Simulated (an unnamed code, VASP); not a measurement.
# Cross-check of Si3Ge5 (amorphous Si0.375Ge0.625) between VASP and the unnamed code, part 2 of 3

One calculation is typed for both programs; each brings its own data sets. How far apart do they land? Of the first pair: The structure shown is the end of the unnamed-code relaxation below.

VASP 6.6.1 and the unnamed code.

So far. Step 3 (VASP: single point, PBE, relaxed atoms in a fixed cell …): The run ends at a pressure of 0.49 GPa, with forces up to 0.055 eV/Å.

### 5. The unnamed code: relaxation, PBE

Level of this step: the unnamed code beside VASP: Kohn-Sham DFT, plane waves, PBE (unnamed code).

The two programs are compared at the cell with which this relaxation starts, whose forces are those of its first step. The cell compared in this pair holds 1594.15 Å³, against 1627.02 Å³ for the pair before.

The structure compared here is the start of the unnamed-code relaxation; VASP solves that cell, so the two are compared at the walk's first step.

input.yaml reads:

```yaml
crystal:
  lattice:
    - [11.42277, -0.06278, 0.07103]
    - [-0.06278, 11.71067, 0.03623]
    - [0.07103, 0.03623, 11.91815]
  atoms:
    - { symbol: Si, position: [0.56167, 0.91952, 0.03418] }
    - { symbol: Si, position: [0.48898, 0.44553, 0.1227] }
    - { symbol: Si, position: [0.3661, 0.13905, 0.08824] }
    - { symbol: Si, position: [0.31806, 0.36569, 0.62029] }
    - { symbol: Si, position: [0.17791, 0.5863, 0.43554] }
    - { symbol: Si, position: [0.08328, 0.84707, 0.297] }
    - { symbol: Si, position: [0.41661, 0.8056, 0.62355] }
    - { symbol: Si, position: [0.14517, 0.48024, 0.59806] }
    - { symbol: Si, position: [0.43088, 0.09985, 0.78072] }
    - { symbol: Si, position: [0.06346, 0.69211, 0.17742] }
    - { symbol: Si, position: [0.11693, 0.51833, 0.2618] }
    - { symbol: Si, position: [0.08395, 0.76129, 0.47355] }
    - { symbol: Si, position: [0.51289, 0.27024, 0.03671] }
    - { symbol: Si, position: [0.71493, 0.76672, 0.41333] }
    - { symbol: Si, position: [0.87007, 0.09053, 0.4124] }
    - { symbol: Si, position: [0.97313, 0.06035, 0.57774] }
    - { symbol: Si, position: [0.37559, 0.57457, 0.3822] }
    - { symbol: Si, position: [0.09402, 0.20066, 0.22777] }
    - { symbol: Si, position: [0.89809, 0.90025, 0.67264] }
    - { symbol: Si, position: [0.71989, 0.68024, 0.23589] }
    - { symbol: Si, position: [0.96151, 0.38757, 0.59249] }
    - { symbol: Si, position: [0.72136, 0.97909, 0.74238] }
    - { symbol: Si, position: [0.31236, 0.71411, 0.76963] }
    - { symbol: Si, position: [0.6914, 0.86011, 0.89736] }
    - { symbol: Si, position: [0.87763, 0.83508, 0.97066] }
    - { symbol: Si, position: [0.19777, 0.2445, 0.06568] }
    - { symbol: Si, position: [0.22818, 0.70357, 0.06492] }
    - { symbol: Ge, position: [0.28961, 0.87637, 0.31283] }
    - { symbol: Ge, position: [0.80996, 0.35567, 0.13123] }
    - { symbol: Ge, position: [0.37438, 0.06739, 0.28401] }
    - { symbol: Ge, position: [0.24509, 0.52129, 0.98232] }
    - { symbol: Ge, position: [0.55587, 0.74523, 0.13235] }
    - { symbol: Ge, position: [0.37105, 0.36155, 0.4216] }
    - { symbol: Ge, position: [0.60373, 0.70039, 0.80222] }
    - { symbol: Ge, position: [0.87727, 0.6782, 0.09976] }
    - { symbol: Ge, position: [0.93474, 0.2176, 0.70483] }
    - { symbol: Ge, position: [0.38633, 0.99489, 0.95018] }
    - { symbol: Ge, position: [0.36961, 0.70693, 0.22053] }
    - { symbol: Ge, position: [0.89934, 0.1979, 0.97796] }
    - { symbol: Ge, position: [0.5281, 0.67805, 0.49731] }
    - { symbol: Ge, position: [0.87206, 0.3041, 0.42855] }
    - { symbol: Ge, position: [0.68866, 0.01518, 0.16082] }
    - { symbol: Ge, position: [0.52935, 0.98233, 0.64377] }
    - { symbol: Ge, position: [0.02519, 0.82142, 0.82042] }
    - { symbol: Ge, position: [0.48996, 0.42299, 0.72446] }
    - { symbol: Ge, position: [0.76011, 0.16636, 0.81962] }
    - { symbol: Ge, position: [0.7873, 0.59967, 0.83211] }
    - { symbol: Ge, position: [0.88762, 0.00761, 0.07865] }
    - { symbol: Ge, position: [0.23443, 0.19764, 0.37398] }
    - { symbol: Ge, position: [0.88264, 0.50322, 0.98513] }
    - { symbol: Ge, position: [0.11726, 0.63026, 0.73748] }
    - { symbol: Ge, position: [0.10096, 0.25682, 0.86418] }
    - { symbol: Ge, position: [0.97581, 0.36227, 0.25927] }
    - { symbol: Ge, position: [0.84093, 0.54818, 0.64173] }
    - { symbol: Ge, position: [0.23765, 0.83923, 0.91075] }
    - { symbol: Ge, position: [0.25539, 0.88287, 0.51876] }
    - { symbol: Ge, position: [0.27505, 0.4164, 0.15953] }
    - { symbol: Ge, position: [0.07182, 0.47055, 0.87771] }
    - { symbol: Ge, position: [0.66172, 0.48262, 0.24115] }
    - { symbol: Ge, position: [0.5602, 0.25358, 0.83696] }
    - { symbol: Ge, position: [0.18116, 0.08134, 0.54771] }
    - { symbol: Ge, position: [0.58023, 0.58865, 0.99777] }
    - { symbol: Ge, position: [0.25697, 0.19101, 0.71096] }
    - { symbol: Ge, position: [0.88123, 0.73725, 0.54694] }
    - { symbol: Ge, position: [0.70198, 0.97011, 0.36355] }
    - { symbol: Ge, position: [0.98893, 0.0255, 0.25768] }
    - { symbol: Ge, position: [0.64372, 0.21661, 0.18093] }
    - { symbol: Ge, position: [0.63107, 0.51933, 0.59268] }
    - { symbol: Ge, position: [0.41676, 0.56541, 0.85892] }
    - { symbol: Ge, position: [0.55231, 0.25482, 0.37863] }
    - { symbol: Ge, position: [0.68463, 0.40139, 0.42946] }
    - { symbol: Ge, position: [0.52725, 0.05611, 0.43986] }
kpoints:
  mp_grid: { grid: [1, 1, 1] }
hamiltonian:
  xc: pbe
scf:
  occupations: { method: gaussian, width: 0.05 }
output:
  forces: true
  eigenvalues: true
  stress: true
relax:
  f_tol: 0.05
  max_steps: 70
```

On the command line:

```console
$ dft run input.yaml --threads 4 --pin off --max-ram 8192MiB --backend cpu --events-out ev --progress --plain --runs-dir out
```

Numbers of over 12 decimals in the logs are rounded to 6 here.

What it wrote:

```text
[...]
Crystal: 72 atoms, lattice volume = 1594.149 Å³
Basis set: ecut = 420 eV, 31131 PW (Γ), exchange–correlation on 160×160×160 points (8 copies of the dense FFT grid, shifted against one another)
Bands: 443, of which v1, the nominal top of the filled ones, is band 369 counted from 1 (368 counted from 0)
Symmetry: 1 space group operations
[...]
k-points: 1
[...]
- { symbol: Ge, position: [0.374266, 0.067586, 0.283420] }
    - { symbol: Ge, position: [0.243909, 0.519077, 0.982315] }
    - { symbol: Ge, position: [0.556774, 0.745217, 0.131812] }
    - { symbol: Ge, position: [0.371151, 0.362014, 0.420713] }
    - { symbol: Ge, position: [0.600722, 0.702680, 0.798661] }
    - { symbol: Ge, position: [0.876199, 0.677277, 0.099250] }
[...]
- { symbol: Ge, position: [0.416888, 0.564055, 0.860032] }
    - { symbol: Ge, position: [0.552497, 0.254495, 0.379773] }
    - { symbol: Ge, position: [0.685160, 0.401688, 0.431388] }
    - { symbol: Ge, position: [0.525728, 0.055548, 0.440858] }
```

Wall time 36 s (4 threads of AMD EPYC 9R14 (Zen 4), shared host); peak memory 2.3 GiB.

### 6. VASP: single point, PBE, start cell, pair 2

The same cell, functional, mesh and smearing now go to VASP, with its own data sets.

INCAR reads:

```
SYSTEM = Si3Ge5
PREC = Accurate
ENCUT = 410
EDIFF = 1E-06
NELM = 120
ISMEAR = 0
SIGMA = 0.05
LREAL = Auto
ALGO = Normal
GGA = PE
NBANDS = 432
LORBIT = 11
LWAVE = .FALSE.
LCHARG = .FALSE.
ISIF = 2
LASPH = .TRUE.
GGA_COMPAT = .FALSE.
EFERMI = MIDGAP
NCORE = 2
```

POSCAR reads:

```
Si3Ge5
1.0
   11.4227700000     -0.0627800000      0.0710300000
   -0.0627800000     11.7106700000      0.0362300000
    0.0710300000      0.0362300000     11.9181500000
Si Ge
27 45
Direct
    0.5616675852      0.9195223727      0.0341823568
    0.4889842979      0.4455298551      0.1226973900
    0.3660987628      0.1390515439      0.0882400513
    0.3180575837      0.3656916638      0.6202942035
    0.1779140871      0.5863020530      0.4355391599
    0.0832795525      0.8470709162      0.2970003964
    0.4166139489      0.8056041143      0.6235465130
    0.1451722497      0.4802411935      0.5980617190
    0.4308774109      0.0998461129      0.7807232962
    0.0634564507      0.6921086386      0.1774199513
    0.1169282625      0.5183269282      0.2618036861
    0.0839513905      0.7612898071      0.4735512981
    0.5128929548      0.2702381271      0.0367069122
    0.7149295488      0.7667202898      0.4133309514
    0.8700683753      0.0905312608      0.4123978215
    0.9731310376      0.0603519394      0.5777399975
    0.3755940186      0.5745728232      0.3821989808
    0.0940244037      0.2006589617      0.2277661862
    0.8980869058      0.9002484268      0.6726373545
    0.7198910435      0.6802384763      0.2358940858
    0.9615134666      0.3875694535      0.5924881007
    0.7213605815      0.9790892076      0.7423794260
    0.3123642746      0.7141117127      0.7696278783
    0.6913961012      0.8601125832      0.8973564065
    0.8776312617      0.8350786566      0.9706629764
    0.1977702676      0.2444980860      0.0656808491
    0.2281809917      0.7035697552      0.0649179589
    0.2896143305      0.8763672861      0.3128319334
    0.8099618309      0.3556666741      0.1312269612
    0.3743800961      0.0673927216      0.2840093591
    0.2450940375      0.5212936279      0.9823172642
    0.5558708443      0.7452265911      0.1323457864
    0.3710529310      0.3615523516      0.4215960588
    0.6037317590      0.7003901536      0.8022169379
    0.8772733400      0.6781986883      0.0997567690
    0.9347379984      0.2176004452      0.7048259919
    0.3863307896      0.9948900230      0.9501822060
    0.3696140798      0.7069291932      0.2205320681
    0.8993405050      0.1978989399      0.9779579855
    0.5280981837      0.6780514213      0.4973106886
    0.8720609299      0.3041005824      0.4285514067
    0.6886622442      0.0151834043      0.1608164208
    0.5293500381      0.9823271359      0.6437669063
    0.0251860473      0.8214182005      0.8204168477
    0.4899596775      0.4229913686      0.7244642152
    0.7601069185      0.1663632050      0.8196223631
    0.7872996212      0.5996735629      0.8321133678
    0.8876210352      0.0076063381      0.0786511917
    0.2344303228      0.1976375497      0.3739832110
    0.8826421232      0.5032180797      0.9851339628
    0.1172556349      0.6302579005      0.7374833417
    0.1009597884      0.2568195519      0.8641797807
    0.9758077358      0.3622736976      0.2592737296
    0.8409284922      0.5481790275      0.6417278120
    0.2376478217      0.8392280869      0.9107466043
    0.2553915720      0.8828733768      0.5187611361
    0.2750480083      0.4163969968      0.1595278862
    0.0718212230      0.4705460568      0.8777075851
    0.6617195571      0.4826202121      0.2411458766
    0.5602030156      0.2535761373      0.8369605783
    0.1811559387      0.0813385955      0.5477096358
    0.5802343810      0.5886493213      0.9977688808
    0.2569685135      0.1910116505      0.7109599371
    0.8812342017      0.7372514383      0.5469385194
    0.7019820984      0.9701066527      0.3635540120
    0.9889281008      0.0255023214      0.2576769455
    0.6437184238      0.2166108016      0.1809281534
    0.6310733430      0.5193337321      0.5926808606
    0.4167629731      0.5654113542      0.8589179086
    0.5523094603      0.2548237052      0.3786273202
    0.6846320843      0.4013879641      0.4294566101
    0.5272520784      0.0561082125      0.4398599182
```

KPOINTS reads:

```
Automatic mesh
0
Gamma
1 1 1
0 0 0
```

Potentials, in the order of the species: Si and Ge_d (PBE family, release 64).

On the command line:

```console
$ mpirun -np 8 vasp_gam
```

What it wrote:

```text
[... set-up lines as in an earlier step ...]
 entering main loop
       N       E                     dE             d eps       ncg     rms          rms(c)
DAV:   1     0.148707594928E+05    0.14871E+05   -0.24982E+05   992   0.414E+03
DAV:   2     0.329082691470E+04   -0.11580E+05   -0.11179E+05   864   0.104E+03
DAV:   3     0.231965662337E+03   -0.30589E+04   -0.29035E+04   920   0.292E+02
DAV:   4    -0.297246451916E+03   -0.52921E+03   -0.49288E+03  1024   0.123E+02
[...]
DAV:  16    -0.333831232559E+03   -0.57643E-04   -0.47859E-04  1296   0.771E-02    0.703E-03
DAV:  17    -0.333831240458E+03   -0.78995E-05   -0.54777E-05   944   0.418E-02    0.372E-03
DAV:  18    -0.333831240904E+03   -0.44610E-06   -0.81212E-06   840   0.285E-02
   1 F= -.33383124E+03 E0= -.33383124E+03  d E =-.898162E-08
```

OUTCAR, selected parts (step 6):

```text
 POSITION                                       TOTAL-FORCE (eV/Angst)
 -----------------------------------------------------------------------------------
      6.36050     10.73420      0.48060        -0.100164      0.081282      0.018919
      5.56630      5.19120      1.51320        -0.042936      0.041521      0.080646
      4.17940      1.60860      1.08270         0.000045     -0.065864      0.075056
      3.65420      4.28500      7.42860         0.014345      0.031566      0.003113
      2.02640      6.87060      5.22470        -0.013299      0.035227      0.024586
      0.91920      9.92530      3.57630        -0.106035      0.092975     -0.040788
      4.75260      9.43060      7.49030         0.088019     -0.030146     -0.004125
      1.67060      5.63650      7.15550         0.020135     -0.046136      0.056334
      4.97100      1.17050      9.33900        -0.017310     -0.008895     -0.031770
      0.69400      8.10750      2.14410        -0.062493     -0.014648     -0.007896
      1.32170      6.07210      3.14730        -0.006563     -0.057028     -0.026924
      0.94480      8.92710      5.67740        -0.067641      0.009759      0.128450
      5.84430      3.13380      0.48370         0.016957      0.024835     -0.133659
      8.14770      8.94890      5.00470         0.016614      0.009834      0.067869
[...]
-----------------------------------------------------------------------------------
    total drift:                                0.011268      0.002032      0.002575

  FREE ENERGIE OF THE ION-ELECTRON SYSTEM (eV)
  ---------------------------------------------------
  free  energy   TOTEN  =      -333.8312409043 eV

  energy  without entropy=     -333.8312408953  energy(sigma->0) =     -333.83124090
```

The run ends at a pressure of 1.82 GPa, with forces up to 0.20 eV/Å.

### 7. Side by side

What differs besides the data sets and the points named for the pairs above, as far as they apply: the cutoff is 420 eV in the unnamed code and 410 eV in VASP (PREC = Accurate, projectors in real space). Total energies have different zeros and are not compared.

Forces on 10 of the 72 atoms, those with the largest forces and the largest differences (eV/Å; atoms numbered as in POSCAR):

```
atom        unnamed x, y, z            VASP x, y, z
 Si1   -0.105, 0.088, 0.016    -0.100, 0.081, 0.019
 Si6  -0.109, 0.091, -0.040   -0.106, 0.093, -0.041
Si12   -0.070, 0.011, 0.133    -0.068, 0.010, 0.128
Si13   0.017, 0.025, -0.139    0.017, 0.025, -0.134
Si26  -0.066, 0.032, -0.195   -0.063, 0.029, -0.187
Ge34  -0.112, 0.046, -0.142   -0.107, 0.052, -0.145
Ge35  -0.063, -0.001, 0.022    -0.057, 0.005, 0.027
Ge55   -0.071, 0.157, 0.007    -0.067, 0.151, 0.010
Ge62  0.106, -0.023, -0.041   0.101, -0.025, -0.032
Ge69   0.001, -0.063, 0.003  -0.008, -0.061, -0.002
```

The forces differ by 3.4 meV/Å r.m.s., which is 6.6 % of the r.m.s. force of 0.052 eV/Å (both taken over all components).

### 8. The unnamed code: relaxation, PBE

The two programs are compared at the cell with which this relaxation starts, whose forces are those of its first step. The cell compared in this pair holds 1643.29 Å³, against 1594.15 Å³ for the pair before.

The structure compared here is the start of the unnamed-code relaxation; VASP solves that cell, so the two are compared at the walk's first step.

input.yaml: that of step 5 with these lines changed.

```diff
@@ -2,5 +2,5 @@
   lattice:
-    - [11.42277, -0.06278, 0.07103]
-    - [-0.06278, 11.71067, 0.03623]
-    - [0.07103, 0.03623, 11.91815]
+    - [11.53871, 0.05197, 0.07175]
+    - [0.05488, 11.82954, 0.0366]
+    - [0.07212, 0.03732, 12.03977]
   atoms:
```

On the command line:

```console
$ dft run input.yaml --threads 4 --pin off --max-ram 8192MiB --backend cpu --events-out ev --progress --plain --runs-dir out
```

What it wrote:

```text
[...]
Crystal: 72 atoms, lattice volume = 1643.289 Å³
Basis set: ecut = 420 eV, 32133 PW (Γ), exchange–correlation on 160×160×162 points (8 copies of the dense FFT grid, shifted against one another)
Bands: 443, of which v1, the nominal top of the filled ones, is band 369 counted from 1 (368 counted from 0)
Symmetry: 1 space group operations
[...]
k-points: 1
[...]
- { symbol: Ge, position: [0.375117, 0.066124, 0.284493] }
    - { symbol: Ge, position: [0.245133, 0.520616, 0.982114] }
    - { symbol: Ge, position: [0.555316, 0.743722, 0.132529] }
    - { symbol: Ge, position: [0.370726, 0.360870, 0.421067] }
    - { symbol: Ge, position: [0.601640, 0.701909, 0.803118] }
    - { symbol: Ge, position: [0.877275, 0.678176, 0.100582] }
[...]
- { symbol: Ge, position: [0.416322, 0.564583, 0.859504] }
    - { symbol: Ge, position: [0.553039, 0.253743, 0.378955] }
    - { symbol: Ge, position: [0.683130, 0.400008, 0.429903] }
    - { symbol: Ge, position: [0.527903, 0.055302, 0.439791] }
```

Run time: 36 s. Hardware: 4 threads of AMD EPYC 9R14 (Zen 4), shared host; peak memory 2.4 GiB.

(Continued in part 3 of 3.)

[Lines on the potential files, build, host, timing and source positions are cut from VASP's logs without a mark.]

[Logs are printed without paths, hosts, clocks, repeated set-up lines and the standing remarks that a program may print on its own settings, such as how far it seeks lower states.]

[Hosts, paths, dates, database ids (printed as entryN), source tags and the programs' standing remarks are cut or masked in the printed files.]

[VASP runs that did not converge can be left out without a line of their own.]
